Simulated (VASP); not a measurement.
# TiTeS (P6/mmm) in VASP: single point with PBE

Aim: the single point of TiTeS with PBE.

All numbers are computed with VASP 6.6.1; they aren't measurements. Logs are shortened: lines on timing, memory, paths and dates and some standing lists are left out, and cuts for length are marked.

## (1) The cell of the first run

It takes space group P6/mmm (No. 191, hexagonal). The conventional cell has a = 4.760 Å, b = 4.760 Å, c = 8.636 Å, α = 90.00°, β = 90.00°, γ = 120.00°. Within 3.7 Å of Ti (site symmetry 6mm) lie 1 Ti at 2.81 Å and 6 Te at 3.09 Å. Te (site symmetry -6m2) has 3 Te at 2.75 Å and 6 Ti at 3.09 Å within 3.6 Å. Within 3.6 Å of S (site symmetry -6m2) lie 3 S at 2.75 Å.

The cell was generated, and may not be a known phase.

## (2) Single point, PBE, collinear spin

The input, INCAR:

```
SYSTEM = TiTeS
ALGO = Normal
EDIFF = 1E-6
ENCUT = 500
GGA = PE
GGA_COMPAT = .FALSE.
ISIF = 2
ISMEAR = 0
ISPIN = 2
LASPH = .TRUE.
LCHARG = .TRUE.
LELF = .TRUE.
LMAXMIX = 4
LORBIT = 11
LREAL = .FALSE.
LVHAR = .TRUE.
LWAVE = .FALSE.
MAGMOM = 1 -1 0 0 0 0
NBANDS = 37
NELM = 200
PREC = Accurate
SIGMA = 0.1
```

The input, KPOINTS:

```
k-points
0
G
  6 6 2
  0 0 0
```

The input, POSCAR:

```
TiTeS
1.0
    4.7598655400      0.0000000000      0.0000000000
   -2.3799327700      4.1221644800      0.0000000000
    0.0000000000      0.0000000000      8.6357577000
Ti Te S
2 2 2
Direct
    0.0000000000      0.0000000000      0.8374358500
    0.0000000000      0.0000000000      0.1625641500
    0.3333333300      0.6666666700      0.0000000000
    0.6666666700      0.3333333300      0.0000000000
    0.3333333300      0.6666666700      0.5000000000
    0.6666666700      0.3333333300      0.5000000000
```

Potentials or basis: VASP PAW PBE potentials, release 64 (Ti_sv, Te, S).

Command:

```sh
$ cat potpaw_PBE.64/Ti_sv/POTCAR potpaw_PBE.64/Te/POTCAR potpaw_PBE.64/S/POTCAR > POTCAR
$ mpirun -np 1 vasp_std > vasp.out
```

OUTCAR:

```text
SYSTEM = TiTeS
   EDIFF = 1E-6
   ENCUT = 500
   GGA = PE
   ISIF = 2
   ISMEAR = 0
   ISPIN = 2
   LASPH = .TRUE.
   LORBIT = 11
   LREAL = .FALSE.
   NELM = 200
   PREC = Accurate

 ion  position               nearest neighbor table
   1  0.000  0.000  0.837-   2 2.81   3 3.09   4 3.09   4 3.09   3 3.09   4 3.09   3 3.09
   2  0.000  0.000  0.163-   1 2.81   3 3.09   4 3.09   4 3.09   3 3.09   4 3.09   3 3.09
   3  0.333  0.667  0.000-   4 2.75   4 2.75   4 2.75   1 3.09   2 3.09   2 3.09   1 3.09   2 3.09
                             1 3.09
   4  0.667  0.333  0.000-   3 2.75   3 2.75   3 2.75   1 3.09   2 3.09   1 3.09   2 3.09   1 3.09
                             2 3.09
   5  0.333  0.667  0.500-   6 2.75   6 2.75   6 2.75
   6  0.667  0.333  0.500-   5 2.75   5 2.75   5 2.75

  LATTYP: Found a hexagonal cell.
 ALAT       =     4.7598655400
 C/A-ratio  =     1.8142860607

  Lattice vectors:

 A1 = (   4.7598655400,   0.0000000000,   0.0000000000)
 A2 = (  -2.3799327700,   4.1221644800,   0.0000000000)
 A3 = (   0.0000000000,   0.0000000000,   8.6357577000)

Analysis of symmetry for initial positions (statically):
=====================================================================
 Subroutine PRICEL returns:
 Original cell was already a primitive cell.

 Routine SETGRP: Setting up the symmetry group for a
 hexagonal supercell.

 Subroutine GETGRP returns: Found 24 space group operations
 (whereof 24 operations were pure point group operations)
 out of a pool of 24 trial point group operations.

The static configuration has the point symmetry D_6h.

Analysis of symmetry for dynamics (positions and initial velocities):
=====================================================================
 Subroutine PRICEL returns:
 Original cell was already a primitive cell.

 Routine SETGRP: Setting up the symmetry group for a
 hexagonal supercell.

 Subroutine GETGRP returns: Found 24 space group operations
 (whereof 24 operations were pure point group operations)
 out of a pool of 24 trial point group operations.

The dynamic configuration has the point symmetry D_6h.

Analysis of structural, dynamic, and magnetic symmetry:
=====================================================================
 Subroutine PRICEL returns:
 Original cell was already a primitive cell.

 Routine SETGRP: Setting up the symmetry group for a
 hexagonal supercell.

 Subroutine GETGRP returns: Found 24 space group operations
 (whereof 24 operations were pure point group operations)
 out of a pool of 24 trial point group operations.

The overall configuration has the point symmetry D_6h.

 Subroutine INISYM returns: Found 24 space group operations
 (whereof 24 operations are pure point group operations),
 and found     1 'primitive' translations

----------------------------------------------------------------------------------------

                                     Primitive cell

  volume of cell :     169.4418

  direct lattice vectors                    reciprocal lattice vectors
     4.759865540  0.000000000  0.000000000     0.210089968  0.121295500  0.000000000
    -2.379932770  4.122164480  0.000000000     0.000000000  0.242590999  0.000000000
     0.000000000  0.000000000  8.635757700     0.000000000  0.000000000  0.115797598

  length of vectors
     4.759865540  4.759865543  8.635757700     0.242590999  0.242590999  0.115797598

  position of ions in fractional coordinates (direct lattice)
     0.000000000  0.000000000  0.837435850
     0.000000000  0.000000000  0.162564150
     0.333333330  0.666666670  0.000000000
     0.666666670  0.333333330  0.000000000
     0.333333330  0.666666670  0.500000000
     0.666666670  0.333333330  0.500000000

  ion indices of the primitive-cell ions
   primitive index   ion index
                 1           1
                 2           2
                 3           3
                 4           4
                 5           5
                 6           6

----------------------------------------------------------------------------------------

 KPOINTS: k-points

Automatic generation of k-mesh.
 Grid dimensions read from file:
 generate k-points for:    6    6    2

 Generating k-lattice:

  Cartesian coordinates                     Fractional coordinates (reciprocal lattice)
     0.035014995  0.020215917  0.000000000     0.166666667  0.000000000  0.000000000
     0.000000000  0.040431833  0.000000000     0.000000000  0.166666667  0.000000000
     0.000000000  0.000000000  0.057898799     0.000000000  0.000000000  0.500000000

  Length of vectors
     0.040431833  0.040431833  0.057898799

  Shift w.r.t. Gamma in fractional coordinates (k-lattice)
     0.000000000  0.000000000  0.000000000

 Subroutine IBZKPT returns following result:
 ===========================================

 Found     14 irreducible k-points:

 Following reciprocal coordinates:
            Coordinates               Weight
  0.000000  0.000000  0.000000      1.000000
  0.166667  0.000000  0.000000      6.000000
  0.333333  0.000000  0.000000      6.000000
  0.500000 -0.000000  0.000000      3.000000
  0.166667  0.166667  0.000000      6.000000
  0.333333  0.166667  0.000000     12.000000
  0.333333  0.333333  0.000000      2.000000
  0.000000  0.000000  0.500000      1.000000
  0.166667  0.000000  0.500000      6.000000
  0.333333  0.000000  0.500000      6.000000
  0.500000 -0.000000  0.500000      3.000000
  0.166667  0.166667  0.500000      6.000000
  0.333333  0.166667  0.500000     12.000000
  0.333333  0.333333  0.500000      2.000000
   k-points           NKPTS =     14   k-points in BZ     NKDIM =     14   number of bands    NBANDS=     37
   number of dos      NEDOS =    301   number of ions     NIONS =      6
   total plane-waves  NPLWV =  82944
   dimension x,y,z NGX =    36 NGY =   36 NGZ =   64
   dimension x,y,z NGXF=    72 NGYF=   72 NGZF=  128
   ions per type =               2   2   2
   NGX,Y,Z   is equivalent  to a cutoff of  12.57, 12.57, 12.32 a.u.
   NGXF,Y,Z  is equivalent  to a cutoff of  25.15, 25.15, 24.64 a.u.
 SYSTEM =  TiTeS
   PREC   = accura    normal or accurate (medium, high low for compatibility)
   ISTART =      0    job   : 0-new  1-cont  2-samecut
   ICHARG =      2    charge: 1-file 2-atom 10-const
   ISPIN  =      2    spin polarized calculation?
   LNONCOLLINEAR =      F non collinear calculations
   LSORBIT =      F    spin-orbit coupling
   LASPH  =      T    aspherical Exc in radial PAW
   ENCUT  =  500.0 eV  36.75 Ry    6.06 a.u.   8.68  8.68 15.74*2*pi/ulx,y,z
   NELM   =    200;   NELMIN=  2; NELMDL= -5     # of ELM steps
   EDIFF  = 0.1E-05   stopping-criterion for ELM
   LREAL  =      F    real-space projection
   EDIFFG = 0.1E-04   stopping-criterion for IOM
   NSW    =      0    number of steps for IOM
   IBRION =     -1    ionic relax: 0-MD 1-quasi-New 2-CG
   NFREE  =      0    steps in history (QN), initial steepest desc. (CG)
   ISIF   =      2    stress and relaxation
   ISYM   =      2    0-nonsym 1-usesym 2-fastsym
   POTIM  = 0.5000    time-step for ionic-motion
   TEBEG  =    0.0;   TEEND  =   0.0 temperature during run
   PSTRESS=    0.0 pullay stress
   NELECT =      48.0000    total number of electrons
   NUPDOWN=      -1.0000    fix difference up-down
   EMIN   =  10.00;   EMAX   =-10.00  energy-range for DOS
   EFERMI =   0.00;   METHOD = LEGACY
   ISMEAR =     0;   SIGMA  =   0.10  broadening in eV -4-tet -1-fermi 0-gaus
   EFERMI_NEDOS =   21; number of points for ismear=-14 and -15
   IALGO  =     38    algorithm
   IMIX   =      4    mixing-type and parameters
     AMIX     =   0.40;   BMIX     =  1.00
     AMIX_MAG =   1.60;   BMIX_MAG =  1.00
  volume/ion in A,a.u.               =      28.24       190.57
  Fermi-wavevector in a.u.,A,eV,Ry     =   1.075181  2.031798 15.728541  1.156015
  Thomas-Fermi vector in A             =   2.211031
   LORBIT       =     11    0 simple, 1 ext, 2 COOP (PROOUT), +10 PAW based schemes
   GGA     = PE    functional components
   LHFCALC =     F    Hartree Fock is set to
   AEXX    =    0.0000 exact exchange contribution
   IVDW    =     0    specifies the selected vdW correction
   LEPSILON=     F    determine dielectric tensor
   LRPA    =     F    only Hartree local field effects (RPA)
 spin polarized calculation
 Gauss-broadening in eV      SIGMA  =   0.10
  energy-cutoff  :      500.00
  volume of cell :      169.44
 maximum number of plane-waves:      4324
 NGX is ok and might be reduce to    36
   NGX = 17   NGY = 17   NGZ = 31

 number of electron      48.0000011 magnetization      -0.0000000

 number of electron      48.0000011 magnetization       0.0000000

 Free energy of the ion-electron system (eV)
  ---------------------------------------------------
  ext. energy  EPLUGINS =         0.00000000
  ---------------------------------------------------
  free energy    TOTEN  =       -24.91749499 eV

  energy without entropy =      -24.86317592  energy(sigma->0) =      -24.89033545

 E-fermi :   5.1652     XC(G=0):  -8.9310

 val. band max:        5.1462912919   @ k =   0.0000   0.0000   0.0000
 cond. band min:       5.1700879301   @ k =   0.3333   0.1667   0.0000
 fundamental gap:      0.0237966382
 Fermi energy:         5.1652483964

 spin component 1

 k-point     1 :       0.0000    0.0000    0.0000
  band No.  band energies     occupation
      1     -52.8818      1.00000
      2     -51.9586      1.00000
      3     -29.2315      1.00000
      4     -29.2315      1.00000
      5     -29.0915      1.00000
      6     -28.3296      1.00000
[... 28 lines left out ...]
     35       7.0109      0.00000
     36       8.6175      0.00000

 k-point     2 :       0.1667    0.0000    0.0000
  band No.  band energies     occupation
      1     -52.8818      1.00000
      2     -51.9586      1.00000
      3     -29.2323      1.00000
      4     -29.2317      1.00000
      5     -29.0914      1.00000
      6     -28.3304      1.00000
[... 28 lines left out ...]
     35       7.1854      0.00000
     36       8.4396      0.00000
[... 427 lines left out ...]
     35       7.7923      0.00000
     36       8.5083      0.00000

 k-point    14 :       0.3333    0.3333    0.5000
  band No.  band energies     occupation
      1     -52.8817      1.00000
      2     -51.9585      1.00000
      3     -29.2336      1.00000
      4     -29.2336      1.00000
      5     -29.0908      1.00000
      6     -28.3318      1.00000
[... 28 lines left out ...]
     35       7.4633      0.00000
     36       8.3684      0.00000
 Fermi energy:         5.1652483964

 spin component 2

 k-point     1 :       0.0000    0.0000    0.0000
  band No.  band energies     occupation
      1     -52.8818      1.00000
      2     -51.9586      1.00000
      3     -29.2315      1.00000
      4     -29.2315      1.00000
      5     -29.0915      1.00000
      6     -28.3296      1.00000
[... 28 lines left out ...]
     35       7.0109      0.00000
     36       8.6175      0.00000

 k-point     2 :       0.1667    0.0000    0.0000
  band No.  band energies     occupation
      1     -52.8818      1.00000
      2     -51.9586      1.00000
      3     -29.2323      1.00000
      4     -29.2317      1.00000
      5     -29.0914      1.00000
      6     -28.3304      1.00000
[... 28 lines left out ...]
     35       7.1854      0.00000
     36       8.4396      0.00000
[... 427 lines left out ...]
     35       7.7923      0.00000
     36       8.5083      0.00000

 k-point    14 :       0.3333    0.3333    0.5000
  band No.  band energies     occupation
      1     -52.8817      1.00000
      2     -51.9585      1.00000
      3     -29.2336      1.00000
      4     -29.2336      1.00000
      5     -29.0908      1.00000
      6     -28.3318      1.00000
[... 28 lines left out ...]
     35       7.4633      0.00000
     36       8.3684      0.00000
 [bands above 36 left out]

------------------------ aborting loop because EDIFF is reached ----------------------------------------

  FORCE on cell =-STRESS in cart. coord.  units (eV):
  Direction    XX          YY          ZZ          XY          YZ          ZX
  --------------------------------------------------------------------------------------
  -------------------------------------------------------------------------------------
  Total        4.8060698      4.8060698    -10.5498137      0.0000000      0.0000000     -0.0000000
  in kB       45.4443823     45.4443824    -99.7550578      0.0000000      0.0000000     -0.0000000
  external PRESSURE =      -2.9554310 kB  Pullay stress =       0.0000000 kB

 VOLUME and BASIS-vectors are now :
 -----------------------------------------------------------------------------
  energy-cutoff  :      500.00
  volume of cell :      169.44
      direct lattice vectors                 reciprocal lattice vectors
     4.759865540  0.000000000  0.000000000     0.210089968  0.121295500  0.000000000
    -2.379932770  4.122164480  0.000000000     0.000000000  0.242590999  0.000000000
     0.000000000  0.000000000  8.635757700     0.000000000  0.000000000  0.115797598

 POSITION                                       TOTAL-FORCE (eV/Angst)
 -----------------------------------------------------------------------------------
      0.00000      0.00000      7.23189         0.000000     -0.000000      0.556886
      0.00000      0.00000      1.40386         0.000000      0.000000     -0.556886
     -0.00000      2.74811      0.00000         0.000000     -0.000000      0.000000
      2.37993      1.37405      0.00000        -0.000000      0.000000     -0.000000
     -0.00000      2.74811      4.31788         0.000000      0.000000      0.000000
      2.37993      1.37405      4.31788        -0.000000      0.000000     -0.000000
 -----------------------------------------------------------------------------------
    total drift:                               -0.000000      0.000000     -0.000000

  FREE ENERGIE OF THE ION-ELECTRON SYSTEM (eV)
  ---------------------------------------------------
  free  energy   TOTEN  =       -24.9174949859 eV

  energy  without entropy=      -24.8631759203  energy(sigma->0) =      -24.89033545

 total charge

# of ion       s       p       d       tot
------------------------------------------
    1        2.113   6.002   2.002  10.116
    2        2.113   6.002   2.002  10.116
    3        1.416   1.936   0.123   3.475
    4        1.416   1.936   0.123   3.475
    5        1.411   2.098   0.000   3.509
    6        1.411   2.098   0.000   3.509
--------------------------------------------------
tot          9.880  20.071   4.249  34.201

 magnetization (x)

# of ion       s       p       d       tot
------------------------------------------
    1        0.010   0.003   0.936   0.949
    2       -0.010  -0.003  -0.936  -0.949
    3        0.000   0.000   0.000   0.000
    4        0.000   0.000   0.000   0.000
    5        0.000   0.000   0.000   0.000
    6        0.000   0.000   0.000   0.000
--------------------------------------------------
tot          0.000   0.000   0.000   0.000
```

It took 5.7 min on 1 thread of Oxide Virtual Turin-like, shared host; peak memory 0.38 GiB.

Results:

```yaml
Free_energy: -24.9175 eV
Pressure: -0.3 GPa
Largest_force: 0.557 eV/Å
Band_gap_on_the_k_mesh: zero (filled and empty bands overlap)
Net_moment: 0.00 μB per cell
Site_moments: Ti +0.95, -0.95; Te +0.00; S +0.00 μB
Valence_electrons_inside_the_program's_atomic_spheres: Ti 10.12; Te 3.48; S 3.51
```

Forces in eV/Å, atoms in the order of the input:
```
Ti   0.000  0.000  0.557
Ti   0.000  0.000 -0.557
Te   0.000  0.000  0.000
Te   0.000  0.000  0.000
S    0.000  0.000  0.000
S    0.000  0.000  0.000
```

Caveat: the k points lie up to 0.36 Å⁻¹ apart; spin-orbit coupling is left out, which moves the levels of the heavy elements.

The gap in the log of VASP goes by the Fermi energy; the results here count the filled bands.